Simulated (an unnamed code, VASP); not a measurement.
# GeSe in two plane-wave programs, part 2 of 2

One calculation is typed for both programs; each brings its own data sets. How far apart do they land? The cell is generated by rule, not measured, and may not be a known phase. Of the first pair: The cell is taken from a series of runs on this material, whose earlier steps may have relaxed, scaled, displaced or heated it; both programs get it as it stands.

VASP 6.6.1 and the unnamed code.

So far: Starting point; VASP: relaxation of cell and atoms, PBEsol, pair 1; the unnamed code: relaxation of cell and atoms, PBEsol, pair 1.

## Step 4: Differences

Known differences besides the potentials themselves: the data sets hold 60 valence electrons in the unnamed code (on its PAW soft_1 files) and 40 in VASP; the cutoff is 420 eV in the unnamed code and 500 eV in VASP; the unnamed code makes its cores anew for this functional, VASP keeps those of its PBE data sets; the unnamed code adds a Pulay correction to the stress that steers its cell, VASP none. Total energies have different zeros and are not compared.

Compared:

| quantity | unnamed code | VASP | difference |
| --- | --- | --- | --- |
| volume (Å³) | 87.72 | 87.79 | -0.08 % |
| edge a after relaxation, in the typed setting (Å) | 3.833 | 3.833 | +0.00 % |
| edge c after relaxation, in the typed setting (Å) | 6.893 | 6.898 | -0.08 % |

## Step 5: VASP: relaxation of cell and atoms, PBEsol, pair 2

The relaxed volume is the usual yardstick between codes: in a stiff, nearly cubic crystal its relative difference is about their pressure difference at one cell divided by the bulk modulus. Its start cell is another than that of the pair before, and may be another structure of the material.

Contents of INCAR:

```
SYSTEM = GeSe
PREC = Accurate
ENCUT = 500
EDIFF = 1E-07
NELM = 120
ISMEAR = 1
SIGMA = 0.2
LREAL = .FALSE.
ALGO = Normal
GGA = PS
NBANDS = 26
LORBIT = 11
LWAVE = .FALSE.
LCHARG = .FALSE.
ISIF = 3
IBRION = 2
NSW = 80
EDIFFG = -0.005
LASPH = .TRUE.
GGA_COMPAT = .FALSE.
NELMIN = 4
KPAR = 2
```

Contents of POSCAR:

```
GeSe
1.0
    3.7579410000      0.0000000000      0.0000000000
   -1.8789710000      3.2544720000      0.0000000000
    0.0000000000      0.0000000000      7.6367990000
Ge Se
2 2
Direct
    0.0000000000      0.0000000000      0.0319006694
    0.0000000000      0.0000000000      0.5319006039
    0.3333334220      0.6666666667      0.2197302823
    0.6666668441      0.3333333333      0.7197303478
```

Contents of KPOINTS:

```
Automatic mesh
0
Gamma
15 15 6
0 0 0
```

Potentials, in the order of the species: Ge_d and Se (PBE family, release 64).

The run is started by

```console
mpirun -np 2 vasp_std
```

Numbers of over 12 decimals in the logs are rounded to 6 here.

The program printed:

```text
[banner, memory and clock lines left out]
running    2 mpi-ranks, on    1 nodes
[...]
[... a notice as in an earlier step ...]

 LDA part: xc-table for (Slater+PW92), standard interpolation
 POSCAR, INCAR and KPOINTS ok, starting setup
[...]
entering main loop
       N       E                     dE             d eps       ncg     rms          rms(c)
DAV:   1     0.314667840278E+03    0.31467E+03   -0.18541E+04  6518   0.320E+03
DAV:   2     0.334319862118E+02   -0.28124E+03   -0.27451E+03  5704   0.656E+02
DAV:   3    -0.162385490077E+02   -0.49671E+02   -0.48927E+02  7000   0.170E+02
DAV:   4    -0.184636996890E+02   -0.22252E+01   -0.22128E+01  6474   0.390E+01
[...]
DAV:  11    -0.183368015068E+02   -0.71946E-05   -0.19382E-05  7330   0.403E-02    0.523E-03
DAV:  12    -0.183368007751E+02    0.73171E-06   -0.27003E-06  5784   0.106E-02    0.407E-03
DAV:  13    -0.183368008195E+02   -0.44409E-07   -0.50388E-07  5292   0.464E-03
   1 F= -.18336801E+02 E0= -.18336902E+02  d E =-.183368E+02
[... from here on, the cycles between the ionic steps are left out ...]
   2 F= -.18336842E+02 E0= -.18336957E+02  d E =-.412582E-04
   3 F= -.18336847E+02 E0= -.18336958E+02  d E =-.460018E-04
   4 F= -.18336847E+02 E0= -.18336959E+02  d E =-.459862E-04
   5 F= -.18336856E+02 E0= -.18336971E+02  d E =-.925752E-05
   6 F= -.18336876E+02 E0= -.18337000E+02  d E =-.294378E-04
   7 F= -.18336874E+02 E0= -.18337015E+02  d E =-.271068E-04
   8 F= -.18336857E+02 E0= -.18336999E+02  d E =0.167244E-04
   9 F= -.18336876E+02 E0= -.18337017E+02  d E =-.231255E-05
[...]
reached required accuracy - stopping structural energy minimisation
```

OUTCAR, selected parts (step 5):

```text
  Total        0.0098409      0.0098409      0.0022513     -0.0000000      0.0000000     -0.0000000
  in kB        0.1689598      0.1689597      0.0386525     -0.0000000      0.0000000     -0.0000000
  external PRESSURE =       0.1255240 kB  Pullay stress =       0.0000000 kB

 POSITION                                       TOTAL-FORCE (eV/Angst)
 -----------------------------------------------------------------------------------
     -0.00000     -0.00000      0.23979        -0.000000      0.000000      0.001621
     -1.88046      3.25706      4.04881        -0.000000     -0.000000      0.001621
     -0.00000      2.17137      1.67714         0.000000      0.000000     -0.001621
      1.88046      1.08569      5.48617        -0.000000     -0.000000     -0.001621
 -----------------------------------------------------------------------------------
    total drift:                               -0.000305     -0.000000      0.001525

  FREE ENERGIE OF THE ION-ELECTRON SYSTEM (eV)
  ---------------------------------------------------
  free  energy   TOTEN  =       -18.3368762251 eV

  energy  without entropy=      -18.3372992387  energy(sigma->0) =      -18.33701723

[... 1 part as in an earlier step ...]

[... 3 further parts left out ...]
[key lines of the parts left out:]
E-fermi :   4.8848
```

## Step 6: unnamed code: relaxation of cell and atoms, PBEsol, pair 2

The same cell, functional, mesh and smearing now go to the unnamed code, which takes its cutoff from its data sets.

The cell is taken from a series of runs on this material, whose earlier steps may have relaxed, scaled, displaced or heated it; both programs get it as it stands.

Contents of input.yaml:

```yaml
crystal:
  lattice:
    - [3.7579410103, 0.0, 0.0]
    - [-1.8789705051, 3.2544723808, 0.0]
    - [0.0, 0.0, 7.636799344]
  atoms:
    - { symbol: Ge, position: [0.0, 0.0, 0.0319006229] }
    - { symbol: Ge, position: [0.0, 0.0, 0.5319006229] }
    - { symbol: Se, position: [0.3333333333, 0.6666666667, 0.2197302999] }
    - { symbol: Se, position: [0.6666666667, 0.3333333333, 0.7197302999] }
kpoints:
  mp_grid: { grid: [15, 15, 6] }
hamiltonian:
  xc: pbesol
  pseudopotentials: { kind: paw, paw: { folder: soft_1 }, xc_functional: pbe }
scf:
  occupations: { method: methfessel_paxton, width: 0.2 }
output:
  forces: true
  stress: true
  eigenvalues: true
relax:
  adjacent_minimum: "off"
  f_tol: 0.001
  max_steps: 60
  cell: { stress_tol: 0.01 }
```

The run is started by

```console
dft run input.yaml --threads 4 --pin off --max-ram 10240MiB --backend cpu --events-out ev --progress --plain --runs-dir out
```

The program printed:

```text
[...]
Crystal: 4 atoms, lattice volume = 93.399 Å³
Basis set: ecut = 420 eV, 1813 PW (Γ), exchange–correlation on 54×54×108 points (8 copies of the dense FFT grid, shifted against one another)
Bands: 36, of which v1, the nominal top of the filled ones, is band 30 counted from 1 (29 counted from 0)
Symmetry: 12 space group operations
[...]
--- Relaxed structure (3 steps of the walk, 3 accepted, 1 SCFs on fresh bases) ---
[...]
cell:  # Å, volume = 93.4907 Å³
    - [3.759091, -2.8876313998284353e-11, 0]
    - [-1.879546, 3.255469, 0]
    - [0, 0, 7.639621]
  atoms:
    - { symbol: Ge, position: [0, 0, 0.032002] }
    - { symbol: Ge, position: [0, 0, 0.532002] }
    - { symbol: Se, position: [0.333333, 0.666667, 0.219629] }
    - { symbol: Se, position: [0.666667, 0.333333, 0.719629] }
[key lines of the parts left out:]
SCF converged after 5 iterations
Free energy (F): -19356.209418 eV
Fermi energy:    8.836062 eV
P = ⅓ Tr σ = -0.0014 GPa (-0.014 kbar)
```

Wall time 35 s (4 threads of Arm Neoverse V1, shared host); peak memory 0.58 GiB.

## Step 7: Side by side

What differs besides the data sets and the points named for the pairs above, as far as they apply: the data sets hold 60 valence electrons in the unnamed code (on its PAW soft_1 files) and 40 in VASP. Total energies have different zeros and are not compared.

Both answers:

| quantity | unnamed code | VASP | difference |
| --- | --- | --- | --- |
| volume (Å³) | 93.49 | 93.32 | +0.19 % |
| edge a after relaxation, in the typed setting (Å) | 3.759 | 3.761 | -0.05 % |
| edge c after relaxation, in the typed setting (Å) | 7.640 | 7.618 | +0.28 % |

## Step 8: unnamed code: relaxation of cell and atoms, PBEsol, pair 3

The relaxed volume is the usual yardstick between codes: in a stiff, nearly cubic crystal its relative difference is about their pressure difference at one cell divided by the bulk modulus. Its start cell is another than that of the pair before, and may be another structure of the material.

The two relaxations start from unlike cells of this crystal, so only their ends are compared.

input.yaml, the sections that differ from step 6:

```yaml
crystal:
  lattice:
    - [3.95075, 0.0, 0.0]
    - [-1.97537, 3.42145, 0.0]
    - [0.0, 0.0, 6.3212]
  atoms:
    - { symbol: Ge, position: [0.0, 0.0, 0.0] }
    - { symbol: Ge, position: [0.0, 0.0, 0.5] }
    - { symbol: Se, position: [0.333333, 0.666667, 0.25] }
    - { symbol: Se, position: [0.666667, 0.333333, 0.75] }
kpoints:
  mp_grid: { grid: [12, 12, 8] }
scf:
  occupations: { method: gaussian, width: 0.1 }
relax:
  adjacent_minimum: "off"
  f_tol: 0.005
  max_steps: 80
  cell: { stress_tol: 0.05 }
# hamiltonian, output: as in step 6
```

The program printed:

```text
[...]
--- Relaxed structure (6 steps of the walk, 6 accepted, 2 SCFs on fresh bases) ---
[...]
cell:  # Å, volume = 87.6782 Å³
    - [3.831803, -2.799838271997817e-6, 0]
    - [-1.915899, 3.318440, 0]
    - [0, 0, 6.895324]
  atoms:
    - { symbol: Ge, position: [0, 0, 0] }
    - { symbol: Ge, position: [0, 0, 0.5] }
    - { symbol: Se, position: [0.333333, 0.666667, 0.25] }
    - { symbol: Se, position: [0.666667, 0.333333, 0.75] }
[key lines of the parts left out:]
SCF converged after 3 iterations
Free energy (F): -19356.099683 eV
Fermi energy:    9.551252 eV
P = ⅓ Tr σ = 0.0008 GPa (0.008 kbar)
```

The job ended after 32 s (4 threads of Arm Neoverse V1, shared host; peak memory 0.57 GiB).

## Step 9: VASP: relaxation of cell and atoms, PBEsol, pair 3

Its own start cell and the same functional, mesh and smearing now go to VASP, with its own data sets.

INCAR, as its differences from that of step 5:

```diff
@@ -5,4 +5,4 @@
 NELM = 120
-ISMEAR = 1
-SIGMA = 0.2
+ISMEAR = 0
+SIGMA = 0.1
 LREAL = .FALSE.
```

Contents of POSCAR:

```
GeSe
1.0
    3.8377779580     -0.0000028937      0.0000000000
   -1.9188870184      3.3236143206      0.0000000000
    0.0000000000      0.0000000000      6.8815158338
Ge Se
2 2
Direct
    0.0000000000      0.0000000000      0.0000000000
    0.0000000000      0.0000000000      0.5000000000
    0.3333335995      0.6666668615      0.2500000000
    0.6666667998      0.3333334308      0.7500000000
```

Contents of KPOINTS:

```
Automatic mesh
0
Gamma
12 12 8
0 0 0
```

The run is started by

```console
mpirun -np 2 vasp_std
```

The program printed:

```text
[... set-up lines as in an earlier step ...]
 entering main loop
       N       E                     dE             d eps       ncg     rms          rms(c)
DAV:   1     0.318383246190E+03    0.31838E+03   -0.19460E+04  5782   0.319E+03
DAV:   2     0.344142974942E+02   -0.28397E+03   -0.27721E+03  5076   0.677E+02
DAV:   3    -0.160412314147E+02   -0.50456E+02   -0.49569E+02  6060   0.169E+02
DAV:   4    -0.183591974162E+02   -0.23180E+01   -0.23076E+01  5770   0.393E+01
[...]
DAV:  12    -0.182310770580E+02    0.40359E-06   -0.15174E-06  5494   0.112E-02    0.185E-03
DAV:  13    -0.182310768541E+02    0.20388E-06   -0.13487E-07  3114   0.279E-03    0.108E-03
DAV:  14    -0.182310768166E+02    0.37588E-07   -0.50448E-08  2744   0.242E-03
   1 F= -.18231077E+02 E0= -.18228798E+02  d E =-.182311E+02
[...]
2 F= -.18231124E+02 E0= -.18228859E+02  d E =-.467066E-04
[...]
3 F= -.18231134E+02 E0= -.18228883E+02  d E =-.570284E-04
[...]
4 F= -.18231170E+02 E0= -.18228947E+02  d E =-.360535E-04
 trial-energy change:   -0.000036  1 .order   -0.000031   -0.000047   -0.000015
 step:   1.2846(harm=  1.5428)  dis= 0.00000  next Energy=   -18.231171 (dE=-0.376E-04)
 reached required accuracy - stopping structural energy minimisation
```

From OUTCAR (step 9):

```text
  Total       -0.0126917     -0.0126917     -0.0039513      0.0000000     -0.0000000      0.0000000
  in kB       -0.2316184     -0.2316183     -0.0721088      0.0000000     -0.0000000      0.0000000
  external PRESSURE =      -0.1784485 kB  Pullay stress =       0.0000000 kB

 POSITION                                       TOTAL-FORCE (eV/Angst)
 -----------------------------------------------------------------------------------
     -0.00000      0.00000      6.89574        -0.000000      0.000000      0.000000
     -0.00000      0.00000      3.44787        -0.000000      0.000000      0.000000
      0.00000      2.21367      1.72393        -0.000000     -0.000000     -0.000000
      1.91709      1.10683      5.17180         0.000000      0.000000     -0.000000
 -----------------------------------------------------------------------------------
    total drift:                               -0.000290     -0.000290     -0.000000

  FREE ENERGIE OF THE ION-ELECTRON SYSTEM (eV)
  ---------------------------------------------------
  free  energy   TOTEN  =       -18.2311698984 eV

  energy  without entropy=      -18.2267231181  energy(sigma->0) =      -18.22894651

[... 2 parts as in an earlier step ...]

[... 2 further parts left out ...]
[key lines of the parts left out:]
E-fermi :   5.3075
```

## Step 10: Comparison

What differs besides the data sets and the points named for the pairs above, as far as they apply: the data sets hold 60 valence electrons in the unnamed code (on its PAW soft_1 files) and 40 in VASP. Total energies have different zeros and are not compared.

Compared:

| quantity | unnamed code | VASP | difference |
| --- | --- | --- | --- |
| volume (Å³) | 87.68 | 87.79 | -0.13 % |
| edge a after relaxation, in the typed setting (Å) | 3.832 | 3.834 | -0.06 % |
| edge c after relaxation, in the typed setting (Å) | 6.895 | 6.896 | -0.01 % |

## Step 11: Summary of results

```yaml
difference_in_edge_c_after_relaxation_in_the_typed_setting_relaxation_of_cell_and_atoms_pbesol_pair_1: -0.083 %
difference_in_edge_c_after_relaxation_in_the_typed_setting_relaxation_of_cell_and_atoms_pbesol_pair_2: 0.28 %
difference_in_volume_relaxation_of_cell_and_atoms_pbesol_pair_3: -0.13 %
```

In words: The difference in edge c after relaxation, in the typed setting is 0.28 % (relaxation of cell and atoms, PBEsol, pair 2), within the 1.2 % picked in this series as the mark of a large difference, as far as the stopping tolerances let one tell. The data sets hold unlike numbers of valence electrons (60 in the unnamed code and 40 in VASP), so part of the differences may come from the potentials. 1 further pair of this series is not shown here. Such differences can come from data sets, numerical settings and the points named under the comparisons, not from the functional's error against experiment.

[Lines on the potential files, build, host, timing and source positions are cut from VASP's logs without a mark.]

[Logs are printed without paths, hosts, clocks, repeated set-up lines and the standing remarks that a program may print on its own settings, such as how far it seeks lower states.]

[Hosts, paths, dates, database ids (printed as entryN), source tags and the programs' standing remarks are cut or masked in the printed files.]

[VASP runs that did not converge can be left out without a line of their own.]
